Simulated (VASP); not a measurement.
Given:

```xyz
5
Lattice="4.1149 0.0000 0.0000 0.0000 4.1149 0.0000 0.0000 0.0000 4.1149" Properties=species:S:1:pos:R:3 pbc="T T T"
Sr     2.0574     2.0574     2.0574
Sn     0.0000     0.0000     0.0000
O      2.0574     0.0000     0.0000
O      0.0000     2.0574     0.0000
O      0.0000     0.0000     2.0574
```

Computed with LDA (Ceperley-Alder, Perdew-Zunger), VASP's LDA PAW potentials (set 64) (plane waves; VASP 6.6.1). Run with 400 eV cut-off, 8×8×8 Γ-centred mesh, Fermi-Dirac smearing of 0.020 eV, potentials Sr_sv Sn_d O.

At this cut-off the stress carries a Pulay error, which pulls relaxed volumes low. Unless said otherwise, spin-orbit coupling is left out, though it shifts the bands of the heavy elements here.

Problem. Estimate the energy per atom (σ→0), pressure, band gap (on the k-mesh) with the smallest direct gap where there is one.

Solution. 
| Property | Value |
|---|---|
| band gap (on the k-mesh) | 0.82 eV |
| smallest direct gap (on the k-mesh) | 1.66 eV |
| energy per atom (σ→0) | -7.001 eV/atom |
| pressure | -138.0 kbar |

The structure comes from a computed database's SrSnO3 entry (Pm-3m); how it stands against other phases isn't given here. The cell was not relaxed at this level.
